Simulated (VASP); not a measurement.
Band gaps of RbAu (space group Pm-3m) from VASP (PAW), without and with spin-orbit coupling. Semilocal levels are at their own relaxed cell, hybrids and mBJ at PBE's; 0.00 means no gap at that level. Unless said otherwise, spin-orbit coupling is left out, though it shifts the bands of the heavy elements here.

The cell of the r2SCAN run:

```
CELL_PARAMETERS angstrom
      4.10252     0.00000     0.00000
      0.00000     4.10252     0.00000
      0.00000     0.00000     4.10252
ATOMIC_POSITIONS crystal
  Rb 0.50000 0.50000 0.50000
  Au 0.00000 0.00000 0.00000
```

```tsv
level	gap without SOC (eV)	gap with SOC (eV)	shift (eV)
r2SCAN	0.56	?	?
```

Problem. Fill in the missing entries.

Solution. 
- r2SCAN, gap with SOC (eV): 0.53
- r2SCAN, shift (eV): -0.03

Only levels that ran to the end are used. Left out are those held back, those with too coarse a band path, GW runs whose mesh misses a band edge, hybrids' fits of cells that aren't cubic and levels without matching references; a question may draw on a part of the rest.

The structure comes from a computed database's RbAu entry (Pm-3m); how it stands against other phases isn't given here. It was relaxed first. Symmetry was kept, so distortions that lower it aren't found.
